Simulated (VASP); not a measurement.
# AlIn3Sb4 (Cm) in VASP: notebook, part 2 of 2

VASP 6.6.1. Earlier steps stand in the parts before.

### Step 3. Band structure, PBEsol

This run uses another cell than the first one, of 33.42 Å³/atom, 0.964 times its volume.

Input file INCAR:

```
SYSTEM = AlIn3Sb4
  PREC = Accurate
  ENCUT = 520
  EDIFF = 1E-6
  ISMEAR = 0
  SIGMA = 0.02
  LREAL = .FALSE.
  LASPH = .TRUE.
  NELM = 60
  ALGO = Normal
  ISIF = 2
  LWAVE = .FALSE.
  LCHARG = .FALSE.
  GGA = PS
  NBANDS = 41
  KPAR = 2
```

Input file KPOINTS:

```
regular mesh
0
G
  3 3 2
  0 0 0
```

Input file POSCAR:

```
AlIn3Sb4                                
1.0
    0.0000000000     -3.2897046361     -3.2897046361
    3.1842628404      6.4831769946     -3.1934723584
    6.2919623532     -3.2004087118      3.2004087118
  In              Al              Sb            
     3     1     4
Direct
     0.7473854183186402    0.4947708366372808    0.2462594740511111
     0.5004504296821446    0.0009008593642897    0.5013141845774319
     0.2511095115125268    0.5022190230250536    0.7560785403041373
     0.0007219255740046    0.0014438511480090    0.0027055762657468
     0.8211262200511094    0.6422524401022187    0.9386265329982303
     0.5570741550611559    0.1141483101223119    0.1718816092431786
     0.3108483643263477    0.6216967286526954    0.4345113391392187
     0.0612839754740706    0.1225679509481411    0.6986227434209451
```

Input file KPOINTS_OPT:

```
path GYFLI,I1ZF1,YX1,XGN,MG
10
line-mode
reciprocal
 0.0000000000  0.0000000000  0.0000000000  G
 0.0000000000 -0.5000000000  1.0000000000  Y

 0.0000000000 -0.5000000000  1.0000000000  Y
 0.0000000000  0.2031250000  1.2812500000  F

 0.0000000000  0.2031250000  1.2812500000  F
 0.0000000000 -0.5000000000  0.5000000000  L

 0.0000000000 -0.5000000000  0.5000000000  L
 0.4687500000 -0.7343750000  0.5000000000  I

 0.5312500000 -0.2656250000 -0.5000000000  I1
 0.0000000000  0.0000000000 -0.5000000000  Z

 0.0000000000  0.0000000000 -0.5000000000  Z
 0.0000000000 -1.2031250000 -0.2812500000  F1

 0.0000000000 -0.5000000000  1.0000000000  Y
 0.3125000000 -0.6562500000  1.0000000000  X1

 0.6875000000 -0.3437500000  0.0000000000  X
 0.0000000000  0.0000000000  0.0000000000  G

 0.0000000000  0.0000000000  0.0000000000  G
 0.5000000000 -0.5000000000  0.5000000000  N

 0.5000000000 -0.5000000000  0.0000000000  M
 0.0000000000  0.0000000000  0.0000000000  G
```

Potentials or basis: VASP PAW PBE potentials, release 64 (In_d, Al, Sb).

Command:

```
$ cat potpaw_PBE.64/In_d/POTCAR potpaw_PBE.64/Al/POTCAR potpaw_PBE.64/Sb/POTCAR > POTCAR
$ mpirun -np 2 vasp_std > vasp.out
```

Wall time 5.1 min (2 MPI ranks of Intel Xeon Platinum 8375C at 2.90GHz (Ice Lake), shared host); peak memory 0.39 GiB.

Results (log left out):

* Free energy: -31.5676 eV
* Pressure: 0.0 GPa
* Largest force: 0.008 eV/Å
* Band gap on the k mesh: 0.12 eV, direct
* Band gap along the path: 0.07 eV, indirect (least direct gap 0.12 eV)

Forces on the atoms (eV/Å):
```
In  -0.005  0.000  0.000
In   0.003 -0.006  0.006
In   0.001  0.002 -0.002
Al   0.008  0.001 -0.001
Sb   0.001  0.000  0.000
Sb  -0.006 -0.002  0.002
Sb  -0.002  0.001 -0.001
Sb   0.002  0.003 -0.003
```

Levels at the corners of the path, in eV from the valence-band top:
```tsv
point	band 29	band 30	band 31	band 32	band 33	band 34
Γ	-0.12	-0.11	-0.05	0.07	0.53	1.33
Y	-0.68	-0.61	-0.39	0.39	0.73	0.97
Y	-0.68	-0.61	-0.39	0.39	0.73	0.97
F	-1.01	-0.86	-0.77	1.02	1.19	1.54
F	-1.01	-0.86	-0.77	1.02	1.19	1.54
L	-1.65	-0.88	-0.67	1.16	1.44	1.52
L	-1.65	-0.88	-0.67	1.16	1.44	1.52
I	-1.92	-1.17	-1.11	1.19	1.47	1.66
I1	-1.92	-1.17	-1.11	1.19	1.47	1.66
Z	-1.10	-1.03	-0.98	1.32	1.75	1.79
Z	-1.10	-1.03	-0.98	1.32	1.75	1.79
F1	-1.01	-0.86	-0.77	1.02	1.19	1.54
Y	-0.68	-0.61	-0.39	0.39	0.73	0.97
X1	-1.72	-1.39	-1.26	1.62	2.11	2.37
X	-1.72	-1.39	-1.26	1.62	2.11	2.37
Γ	-0.12	-0.11	-0.05	0.07	0.53	1.33
Γ	-0.12	-0.11	-0.05	0.07	0.53	1.33
N	-1.53	-1.04	-0.86	0.61	1.18	1.27
M	-2.16	-1.53	-1.44	2.11	2.39	2.47
Γ	-0.12	-0.11	-0.05	0.07	0.53	1.33
```

Caveat: the k mesh is coarse (spacing up to 0.47 Å⁻¹), so the values aren't converged; the PAW data sets were made with another functional, which shifts forces and pressure a little; spin-orbit coupling is left out, which moves the levels of the heavy elements.

### Step 4. Band structure, PBEsol

This run uses another cell than the first one, of 31.41 Å³/atom, 0.906 times its volume.

Input file POSCAR:

```
AlIn3Sb4                                
1.0
    0.0000000000     -3.1557617062     -3.1557617062
    3.1549532345      6.3098568104     -3.1540951042
    6.3096214054     -3.1545558567      3.1545558567
  In              Al              Sb            
     3     1     4
Direct
     0.7476586962380413    0.4953173924760820    0.2450458495382830
     0.5004735107082017    0.0009470214164035    0.4991842134624448
     0.2510037622105017    0.5020075244210035    0.7545665884628858
     0.0008199713140744    0.0016399426281486    0.0010810672324162
     0.8208001072356544    0.6416002144713090    0.9403767714958935
     0.5574671960190922    0.1149343920381848    0.1736946663829119
     0.3105658025925170    0.6211316051850340    0.4368209815043936
     0.0612109536819172    0.1224219073638344    0.6992298619207712
```

Input file INCAR.step1:

```
SYSTEM = AlIn3Sb4
ALGO = Normal
EDIFF = 1E-6
ENCUT = 200
GGA = PS
ISIF = 2
ISMEAR = 0
KPAR = 2
LASPH = .True.
LCHARG = .True.
LREAL = .False.
LWAVE = .False.
NELM = 80
PREC = Accurate
SIGMA = 0.02
```

Input file KPOINTS.step1:

```
k-points
0
Gamma
  8 8 4
  0 0 0
```

Input file INCAR.step2:

```
SYSTEM = AlIn3Sb4
ALGO = Normal
EDIFF = 1E-6
ENCUT = 200
GGA = PS
ICHARG = 11
ISIF = 2
ISMEAR = 0
KPAR = 2
LASPH = .True.
LCHARG = .False.
LREAL = .False.
LWAVE = .False.
NELM = 80
PREC = Accurate
SIGMA = 0.05
```

Input file KPOINTS.step2:

```
path GYFLI,I1ZF1,YX1,XGN,MG
10
line-mode
reciprocal
 0.0000000000  0.0000000000  0.0000000000  G
 0.0000000000 -0.5000000000  1.0000000000  Y

 0.0000000000 -0.5000000000  1.0000000000  Y
 0.0000000000  0.2031250000  1.2812500000  F

 0.0000000000  0.2031250000  1.2812500000  F
 0.0000000000 -0.5000000000  0.5000000000  L

 0.0000000000 -0.5000000000  0.5000000000  L
 0.4687500000 -0.7343750000  0.5000000000  I

 0.5312500000 -0.2656250000 -0.5000000000  I1
 0.0000000000  0.0000000000 -0.5000000000  Z

 0.0000000000  0.0000000000 -0.5000000000  Z
 0.0000000000 -1.2031250000 -0.2812500000  F1

 0.0000000000 -0.5000000000  1.0000000000  Y
 0.3125000000 -0.6562500000  1.0000000000  X1

 0.6875000000 -0.3437500000  0.0000000000  X
 0.0000000000  0.0000000000  0.0000000000  G

 0.0000000000  0.0000000000  0.0000000000  G
 0.5000000000 -0.5000000000  0.5000000000  N

 0.5000000000 -0.5000000000  0.0000000000  M
 0.0000000000  0.0000000000  0.0000000000  G
```

Command:

```
$ cat potpaw_PBE.64/In_d/POTCAR potpaw_PBE.64/Al/POTCAR potpaw_PBE.64/Sb/POTCAR > POTCAR
$ cp INCAR.step1 INCAR
$ cp KPOINTS.step1 KPOINTS
$ mpirun -np 2 vasp_std > vasp.out
$ cp INCAR.step2 INCAR
$ cp KPOINTS.step2 KPOINTS
$ mpirun -np 2 vasp_std > vasp.out
```

It took 1.8 min on 2 MPI ranks of Intel Xeon Platinum 8488C (Sapphire Rapids), shared host; peak memory 0.29 GiB.

The run converged, but a check on its numbers failed (symmetry, net force, bounds or a known fault of this set-up), so they aren't taken as properties of the crystal.

Caveat: the cutoff lies under the usual one of these potentials, so the numbers hold a large basis-set error; the log is that of the step along the path at fixed density, whose energy, stress, charges and moments have no meaning; the PAW data sets were made with another functional, which shifts forces and pressure a little; spin-orbit coupling is left out, which moves the levels of the heavy elements.

### Step 5. Band structure, LDA

This run uses another cell than the first one, of 32.09 Å³/atom, 0.926 times its volume.

Input file INCAR:

```
ALGO = Fast
EDIFF = 1E-7
ENCUT = 300
ISIF = 2
ISMEAR = 0
KPAR = 2
LASPH = True
LCHARG = False
LREAL = False
LWAVE = False
NELM = 60
PREC = Accurate
SIGMA = 0.02
```

Input file KPOINTS:

```
k-points
0
Gamma
  4 4 2
```

Input file POSCAR:

```
AlIn3Sb4                                
1.0
    0.0000000000     -3.2023712019     -3.2023712019
    3.1606792956      6.3662630855     -3.1638918836
    6.3086839962     -3.1724760283      3.1724760283
  In              Al              Sb            
     3     1     4
Direct
     0.7476779507218283    0.4953559014436568    0.2454057204220637
     0.5003766250774013    0.0007532501548029    0.4998411897575850
     0.2513345480581558    0.5026690961163116    0.7547250859183566
     0.0007406641504157    0.0014813283008315    0.0011112231489717
     0.8206265087584436    0.6412530175168872    0.9401320673961917
     0.5573171514060953    0.1146343028121905    0.1736967045307013
     0.3105577367027474    0.6211154734054949    0.4362260217356602
     0.0613688151249119    0.1227376302498239    0.6988619870904702
```

KPOINTS_OPT, as its differences from that of step 3:

```diff
@@ -1,3 +1,3 @@
 path GYFLI,I1ZF1,YX1,XGN,MG
-10
+15
 line-mode
```

Potentials or basis: VASP PAW LDA potentials, release 64 (In_d, Al, Sb).

Command:

```
$ cat potpaw_LDA.64/In_d/POTCAR potpaw_LDA.64/Al/POTCAR potpaw_LDA.64/Sb/POTCAR > POTCAR
$ mpirun -np 2 vasp_std > vasp.out
```

Wall time 2.4 min (2 MPI ranks of Intel Xeon Platinum 8559C (Emerald Rapids), shared host); peak memory 0.24 GiB.

The run converged. Its results:

```yaml
Free_energy: -33.7304 eV
Pressure: 0.0 GPa
Largest_force: 0.004 eV/Å
Band_gap_on_the_k_mesh: 0.14 eV, direct
Band_gap_along_the_path: 0.14 eV, direct
```

Forces on the atoms (eV/Å):
```
In  -0.001  0.000  0.000
In   0.001 -0.002  0.002
In  -0.002  0.002 -0.002
Al   0.001  0.000  0.000
Sb   0.000 -0.001  0.001
Sb   0.000  0.000  0.000
Sb   0.002  0.000  0.000
Sb  -0.002  0.000  0.000
```

Levels at the corners of the path, in eV from the valence-band top:
```tsv
point	band 29	band 30	band 31	band 32	band 33	band 34
Γ	-0.08	-0.03	0.00	0.14	0.61	1.46
Y	-0.72	-0.54	-0.47	0.55	0.81	1.08
Y	-0.72	-0.54	-0.47	0.55	0.81	1.08
F	-0.96	-0.82	-0.80	1.16	1.34	1.69
F	-0.96	-0.82	-0.80	1.16	1.34	1.69
L	-1.73	-0.81	-0.60	1.29	1.58	1.72
L	-1.73	-0.81	-0.60	1.29	1.58	1.72
I	-2.00	-1.29	-1.23	1.11	1.38	1.62
I1	-2.00	-1.29	-1.23	1.11	1.38	1.62
Z	-1.10	-1.01	-0.98	1.46	1.91	1.95
Z	-1.10	-1.01	-0.98	1.46	1.91	1.95
F1	-0.96	-0.82	-0.80	1.16	1.34	1.69
Y	-0.72	-0.54	-0.47	0.55	0.81	1.08
X1	-1.79	-1.49	-1.35	1.63	2.11	2.36
X	-1.79	-1.49	-1.35	1.63	2.11	2.36
Γ	-0.08	-0.03	0.00	0.14	0.61	1.46
Γ	-0.08	-0.03	0.00	0.14	0.61	1.46
N	-1.68	-1.05	-0.98	0.61	1.13	1.18
M	-2.27	-1.59	-1.49	2.13	2.44	2.46
Γ	-0.08	-0.03	0.00	0.14	0.61	1.46
```

Caveat: spin-orbit coupling is left out, which moves the levels of the heavy elements. A hybrid or GW would open this gap; LDA tends to underestimate it.

### Step 6. Summary

```tsv
level	potentials or basis	cell	k mesh	cutoff (eV)	mesh quality	gap on the mesh (eV)	pressure (GPa)
PBEsol	VASP PAW PBE potentials, release 64 (In_d, Al, Sb)	Cm, 34.66 Å³/atom	8 × 8 × 4	520	not flagged	-	-
PBEsol	VASP PAW PBE potentials, release 64 (In_d, Al, Sb)	Cm, 33.42 Å³/atom	3 × 3 × 2	520	coarse	0.12	0.0
LDA	VASP PAW LDA potentials, release 64 (In_d, Al, Sb)	Cm, 32.09 Å³/atom	4 × 4 × 2	300	not flagged	0.14	0.0
```

Alike in all rows: task band structure; no spin polarisation; smearing gaussian 0.02 eV.

Caveats: some runs use coarse meshes; spin-orbit coupling is left out, which moves the levels of the heavy elements; the PAW data sets were made with another functional, which shifts forces and pressure a little (some runs).

Total energies depend on the potentials used, so only differences within one code and one set of settings carry meaning.
